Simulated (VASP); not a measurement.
The cell holds one LiH (rock salt) (100) slab, with vacuum along c, ions free to move until forces fall under 0.03 eV/Å, no reconstruction beyond this cell, dipole correction on. Ionisation potential and electron affinity count from the cell's own band edges, surface states included.

Consider the following.

```yaml
crystal:
  lattice:
    - [2.81135, 0.00000, 0.00000]
    - [0.00000, 2.81135, 0.00000]
    - [0.00000, 0.00000, 26.54459]
  atoms:
    - { symbol: Li, position: [0.00000, 0.50000, 0.31391] }
    - { symbol: Li, position: [0.50000, 0.00000, 0.38742] }
    - { symbol: Li, position: [0.00000, 0.50000, 0.46254] }
    - { symbol: Li, position: [0.50000, 0.00000, 0.53746] }
    - { symbol: Li, position: [0.00000, 0.50000, 0.61258] }
    - { symbol: Li, position: [0.50000, 0.00000, 0.68609] }
    - { symbol: H, position: [0.00000, 0.50000, 0.38745] }
    - { symbol: H, position: [0.50000, 0.00000, 0.31214] }
    - { symbol: H, position: [0.00000, 0.50000, 0.53746] }
    - { symbol: H, position: [0.50000, 0.00000, 0.46254] }
    - { symbol: H, position: [0.00000, 0.50000, 0.68786] }
    - { symbol: H, position: [0.50000, 0.00000, 0.61255] }
```

Method: PBEsol GGA, VASP's PBE PAW potentials (set 64) (plane waves; VASP 6.6.1). Run with 450 eV cut-off, 7×7×1 Γ-centred mesh, Gaussian smearing of 0.050 eV, potentials Li_sv H.

```json
{
 "surface_energy": "0.39 J/m²",
 "ionisation_potential": "4.35 eV",
 "electron_affinity": "1.86 eV"
}
```

The cell is a thin slab with vacuum, built from LiH (rock salt): (100) face.
